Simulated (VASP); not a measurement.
Sn (diamond) relaxed at rising pressure, in one space group throughout; other phases were not tried. The pressures are those reached. These are r2SCAN meta-GGA, VASP's PBE PAW potentials (set 64) (plane waves; VASP) values and carry that method's errors.

```json
[
 {"P (GPa)": "-0.01", "V (Å³/atom)": "35.363", "k-mesh": "10×10×10"},
 {"P (GPa)": "5.00", "V (Å³/atom)": "32.223", "k-mesh": "7×7×7"},
 {"P (GPa)": "10.00", "V (Å³/atom)": "30.181", "k-mesh": "7×7×7"},
 {"P (GPa)": "20.12", "V (Å³/atom)": "27.447", "k-mesh": "8×8×8"},
 {"P (GPa)": "30.12", "V (Å³/atom)": "25.615", "k-mesh": "8×8×8"}
]
```

A change of mesh leaves a small step in the series.

**Question.** Fit an equation of state and predict the volume at 45.02 GPa.

**Answer.** Least squares on the third-order Birch-Murnaghan form, P = (3B0/2)(y⁷ − y⁵)[1 + (3/4)(B′ − 4)(y² − 1)] with y = (V0/V)^(1/3), gives V0 = 35.341 Å³/atom, B0 = 44 GPa and B′ = 4.7, and so 23.703 Å³/atom. The run gave 23.666 Å³/atom, -0.2 % from the fit.

Pressures at which the relaxation failed are left out.

This is Sn in the diamond structure, grey tin, stable below 13 °C at ambient pressure. Under pressure real tin takes denser structures, so the strongly compressed cells here are hypothetical.
